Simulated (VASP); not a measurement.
Zn (hcp) relaxed at rising pressure, in one space group throughout; other phases were not tried. The pressures are those reached. These are PBE GGA, VASP's PBE PAW potentials (set 64) (plane waves; VASP) values and carry that method's errors.

| P (GPa) | V (Å³/atom) | k-mesh |
|---|---|---|
| 0.02 | 15.158 | 16×16×8 |
| 4.93 | 14.311 | 16×16×8 |
| 10.04 | 13.647 | 16×16×8 |
| 19.94 | 12.699 | 16×16×8 |
| 30.00 | 11.950 | 17×17×8 |

A change of mesh leaves a small step in the series.

Q: Fit an equation of state and predict the volume at 45.02 GPa.

A: Least squares on the third-order Birch-Murnaghan form, P = (3B0/2)(y⁷ − y⁵)[1 + (3/4)(B′ − 4)(y² − 1)] with y = (V0/V)^(1/3), gives V0 = 15.147 Å³/atom, B0 = 79 GPa and B′ = 4.0, and so 11.133 Å³/atom. The run, on yet another k-mesh (16×16×9), gave 11.195 Å³/atom, +0.6 % from the fit. A difference this small may come from the change of mesh and says nothing sure about the equation of state.

Pressures at which the relaxation failed are left out.
